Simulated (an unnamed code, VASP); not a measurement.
# TaAu (Ta-Au-Au-Ta stack, (111) layers) in two plane-wave programs, part 3 of 3

One calculation is typed for both programs; each brings its own data sets. How far apart do they land? The cell is taken from a series of runs on this material, whose earlier steps may have relaxed, scaled, displaced or heated it; both programs get it as it stands.

VASP 6.6.1 and the unnamed code.

So far: The structure; the unnamed code: zone-centre phonons, LDA; VASP: zone-centre phonons, LDA.

## (3) VASP: zone-centre phonons, LDA (continued)

Level of this step: LDA; plane waves and PAW (Ta_pv, Au) (VASP).

Numbers of over 12 decimals in the logs are rounded to 6 here.

OUTCAR, selected parts (step 3):

```text
ion  position               nearest neighbor table
   1  0.000  0.000  0.145-   3 2.82   3 2.82   3 2.82
   2  0.000  0.000  0.331-   4 2.82   4 2.82   4 2.82
   3  0.333  0.667  0.206-   1 2.82   1 2.82   1 2.82   4 2.95   4 2.95   4 2.95
   4  0.667  0.333  0.271-   2 2.82   2 2.82   2 2.82   3 2.95   3 2.95   3 2.95

  LATTYP: Found a hexagonal cell.
 ALAT       =     2.8170716380
 C/A-ratio  =    13.4655917509

 Subroutine GETGRP returns: Found 12 space group operations
 (whereof  6 operations were pure point group operations)

The static configuration has the point symmetry C_3v.
 The point group associated with its full space group is D_3d.

 Found      7 irreducible k-points:

   k-points           NKPTS =      7   k-points in BZ     NKDIM =      7   number of bands    NBANDS=     28

   dimension x,y,z NGX =    24 NGY =   24 NGZ =  280
   dimension x,y,z NGXF=    48 NGYF=   48 NGZF=  560

   ENCUT  =  500.0 eV  36.75 Ry    6.06 a.u.   5.14  5.14 69.16*2*pi/ulx,y,z

   NELECT =      44.0000    total number of electrons

 k-points in reciprocal lattice and weights: Automatic mesh
   0.00000000  0.00000000  0.00000000       0.028
   0.16666667  0.00000000  0.00000000       0.167
   0.33333333  0.00000000  0.00000000       0.167
   0.50000000  0.00000000  0.00000000       0.083
   0.16666667  0.16666667  0.00000000       0.167
   0.33333333  0.16666667  0.00000000       0.333
   0.33333333  0.33333333  0.00000000       0.056

 average (electrostatic) potential at core
       1 -44.9573       2 -44.9573       3 -76.0901       4 -76.0901

  Total        0.2262781      0.2262781     -0.9007512      0.0000000      0.0000000     -0.0000000
  in kB        1.3906036      1.3906036     -5.5356125      0.0000000      0.0000000     -0.0000000
  external PRESSURE =      -0.9181351 kB  Pullay stress =       0.0000000 kB

  energy-cutoff  :      500.00
  volume of cell :      260.71
      direct lattice vectors                 reciprocal lattice vectors
     2.817071638  0.000000000  0.000000000     0.354978548  0.204946960  0.000000000
    -1.408535819  2.439655603  0.000000000     0.000000000  0.409893921  0.000000000
     0.000000000  0.000000000 37.933536610     0.000000000  0.000000000  0.026361897

 POSITION                                       TOTAL-FORCE (eV/Angst)
 -----------------------------------------------------------------------------------
      0.00000      0.00000      5.49866         0.000000      0.000000      0.109115
      0.00000      0.00000     12.56811         0.000000      0.000000     -0.109115
     -0.00000      1.62644      7.80548        -0.000000      0.000000      0.038227
      1.40854      0.81322     10.26129         0.000000     -0.000000     -0.038227
 -----------------------------------------------------------------------------------
    total drift:                                0.000000      0.000000     -0.000020

 Eigenvectors and eigenvalues of the dynamical matrix
 ----------------------------------------------------

   1 f  =    4.297895 THz    27.004468 2PiTHz  143.362332 cm-1    17.774656 meV
             X         Y         Z           dx          dy          dz
      0.000000  0.000000  5.498655     0.000000   -0.000000    0.391094
      0.000000  0.000000 12.568115     0.000000   -0.000000   -0.391094
     -0.000000  1.626437  7.805476    -0.000000    0.000000   -0.589106
      1.408536  0.813219 10.261294    -0.000000    0.000000    0.589106

   2 f  =    3.944866 THz    24.786325 2PiTHz  131.586572 cm-1    16.314648 meV
             X         Y         Z           dx          dy          dz
      0.000000  0.000000  5.498655     0.000000   -0.000000    0.510574
      0.000000  0.000000 12.568115     0.000000   -0.000000    0.510574
     -0.000000  1.626437  7.805476    -0.000000   -0.000000   -0.489197
      1.408536  0.813219 10.261294    -0.000000    0.000000   -0.489197

   3 f  =    2.058521 THz    12.934072 2PiTHz   68.664886 cm-1     8.513357 meV
             X         Y         Z           dx          dy          dz
      0.000000  0.000000  5.498655    -0.000004   -0.511287   -0.000000
      0.000000  0.000000 12.568115    -0.000004   -0.511287    0.000000
     -0.000000  1.626437  7.805476     0.000004    0.488453   -0.000000
      1.408536  0.813219 10.261294     0.000004    0.488453    0.000000

   4 f  =    2.058521 THz    12.934072 2PiTHz   68.664886 cm-1     8.513357 meV
             X         Y         Z           dx          dy          dz
      0.000000  0.000000  5.498655    -0.511287    0.000004   -0.000000
      0.000000  0.000000 12.568115    -0.511287    0.000004    0.000000
     -0.000000  1.626437  7.805476     0.488453   -0.000004   -0.000000
      1.408536  0.813219 10.261294     0.488453   -0.000004   -0.000000

   5 f  =    2.003324 THz    12.587257 2PiTHz   66.823701 cm-1     8.285079 meV
             X         Y         Z           dx          dy          dz
      0.000000  0.000000  5.498655     0.000000    0.000000   -0.589106
      0.000000  0.000000 12.568115     0.000000    0.000000    0.589106
     -0.000000  1.626437  7.805476    -0.000000   -0.000000   -0.391094
      1.408536  0.813219 10.261294     0.000000   -0.000000    0.391094

   6 f  =    1.949610 THz    12.249761 2PiTHz   65.031988 cm-1     8.062935 meV
             X         Y         Z           dx          dy          dz
      0.000000  0.000000  5.498655    -0.000015   -0.564525    0.000000
      0.000000  0.000000 12.568115     0.000015    0.564525   -0.000000
     -0.000000  1.626437  7.805476     0.000012    0.425806    0.000000
      1.408536  0.813219 10.261294    -0.000012   -0.425806   -0.000000

   7 f  =    1.949610 THz    12.249761 2PiTHz   65.031988 cm-1     8.062935 meV
             X         Y         Z           dx          dy          dz
      0.000000  0.000000  5.498655     0.564525   -0.000015   -0.000000
      0.000000  0.000000 12.568115    -0.564525    0.000015   -0.000000
     -0.000000  1.626437  7.805476    -0.425806    0.000012   -0.000000
      1.408536  0.813219 10.261294     0.425806   -0.000012   -0.000000

   8 f/i=    0.000711 THz     0.004465 2PiTHz    0.023702 cm-1     0.002939 meV
             X         Y         Z           dx          dy          dz
      0.000000  0.000000  5.498655    -0.000000    0.000000    0.489197
      0.000000  0.000000 12.568115    -0.000000    0.000000    0.489197
     -0.000000  1.626437  7.805476    -0.000000    0.000000    0.510574
      1.408536  0.813219 10.261294    -0.000000    0.000000    0.510574

   9 f/i=    0.003370 THz     0.021171 2PiTHz    0.112395 cm-1     0.013935 meV
             X         Y         Z           dx          dy          dz
      0.000000  0.000000  5.498655     0.462982    0.155671    0.000000
      0.000000  0.000000 12.568115     0.462982    0.155671    0.000000
     -0.000000  1.626437  7.805476     0.484626    0.162948    0.000000
      1.408536  0.813219 10.261294     0.484626    0.162948    0.000000

  10 f/i=    0.003370 THz     0.021171 2PiTHz    0.112395 cm-1     0.013935 meV
             X         Y         Z           dx          dy          dz
      0.000000  0.000000  5.498655    -0.155671    0.462982   -0.000000
      0.000000  0.000000 12.568115    -0.155671    0.462982   -0.000000
     -0.000000  1.626437  7.805476    -0.162948    0.484626   -0.000000
      1.408536  0.813219 10.261294    -0.162948    0.484626   -0.000000

  11 f/i=    0.481028 THz     3.022389 2PiTHz   16.045371 cm-1     1.989372 meV
             X         Y         Z           dx          dy          dz
      0.000000  0.000000  5.498655    -0.425806    0.000092    0.000000
      0.000000  0.000000 12.568115     0.425806   -0.000092    0.000000
     -0.000000  1.626437  7.805476    -0.564525    0.000122    0.000000
      1.408536  0.813219 10.261294     0.564525   -0.000122    0.000000

  12 f/i=    0.481028 THz     3.022389 2PiTHz   16.045371 cm-1     1.989372 meV
             X         Y         Z           dx          dy          dz
      0.000000  0.000000  5.498655     0.000092    0.425806    0.000000
      0.000000  0.000000 12.568115    -0.000092   -0.425806   -0.000000
     -0.000000  1.626437  7.805476     0.000122    0.564525    0.000000
      1.408536  0.813219 10.261294    -0.000122   -0.564525    0.000000

 ELASTIC MODULI CONTR FROM IONIC RELAXATION (kBar)
 Direction    XX          YY          ZZ          XY          YZ          ZX
 --------------------------------------------------------------------------------
 XX        -165.3052   -150.0621   -312.4583      0.0000     29.1621     -0.0000
 YY        -150.0621   -165.3052   -312.4583      0.0000    -29.1621     -0.0000
 ZZ        -312.4583   -312.4583   -623.7242      0.0000      0.0000     -0.0000
 XY           0.0000      0.0000      0.0000     -7.6216      0.0000     27.6622
 YZ          29.1621    -29.1621      0.0000      0.0000   -111.5814     -0.0000
 ZX          -0.0000     -0.0000     -0.0000     27.6622     -0.0000   -100.3992
 --------------------------------------------------------------------------------
```

## (4) Comparison

Known differences besides the potentials themselves: the unnamed code cuts the interaction across the vacuum, VASP repeats the sheet without a dipole correction; VASP's run holds the zone centre alone; the data sets hold 64 valence electrons in the unnamed code (on its PAW soft_1 files) and 44 in VASP; the cutoff is 420 eV in the unnamed code and 500 eV in VASP; VASP's log shows a relativistic correction to its local exchange, the unnamed code's none. Total energies have different zeros and are not compared.

Both answers:

| quantity | unnamed code | VASP | difference |
| --- | --- | --- | --- |
| optical mode 1 to 2 (imaginary, printed as negative) (cm⁻¹) | -16.4 | -16.0 | -0.3 |
| optical mode 3 to 4 (cm⁻¹) | 64.8 | 65.0 | -0.43 % |
| optical mode 5 (cm⁻¹) | 66.5 | 66.8 | -0.56 % |
| optical mode 6 to 7 (cm⁻¹) | 68.3 | 68.7 | -0.46 % |
| optical mode 8 (cm⁻¹) | 130.6 | 131.6 | -0.79 % |
| optical mode 9 (cm⁻¹) | 142.2 | 143.4 | -0.78 % |

Modes are paired by rising frequency, not by their patterns, so a pair may set unlike modes beside each other; they are those without the splitting of longitudinal modes. Where the cell holds vacuum, a pressure given here is an average over it and none of the material.

## (5) What came out

| Item | Value |
| --- | --- |
| r.m.s. difference of the optical zone-centre modes, each program's sorted by frequency (zone-centre phonons, LDA) | 0.58 cm⁻¹ |
| difference in optical mode 8 (zone-centre phonons, LDA) | -0.8 % |

What this shows: The r.m.s. difference of the optical zone-centre modes, each program's sorted by frequency is 0.58 cm⁻¹ (zone-centre phonons, LDA). The data sets hold unlike numbers of valence electrons (64 in the unnamed code and 44 in VASP), so part of the differences may come from the potentials. Among the rows given in per cent, the largest difference of the zone-centre phonons, LDA pair is in optical mode 8, -0.8 %. Such differences can come from data sets, numerical settings and the points named under the comparisons, not from the functional's error against experiment.

Measured cost of the runs behind these results (DFPT phonons, LDA, TaAu, 4 atoms, k-mesh 6×6×1), on shared hosts:

| program | cutoff | q-mesh | hardware | wall time |
| --- | --- | --- | --- | --- |
| VASP | 500 eV | – | 2 MPI ranks of Intel Xeon 6975P-C (Granite Rapids) | not given |
| unnamed code | 420 eV | 2×2×1 | 4 threads of Arm Neoverse V1 | 2 min |

[Lines on the potential files, build, host, timing and source positions are cut from VASP's logs without a mark.]

[Logs are printed without paths, hosts, clocks, repeated set-up lines and the standing remarks that a program may print on its own settings, such as how far it seeks lower states.]

[Hosts, paths, dates, database ids (printed as entryN), source tags and the programs' standing remarks are cut or masked in the printed files.]

[VASP runs that did not converge can be left out without a line of their own.]
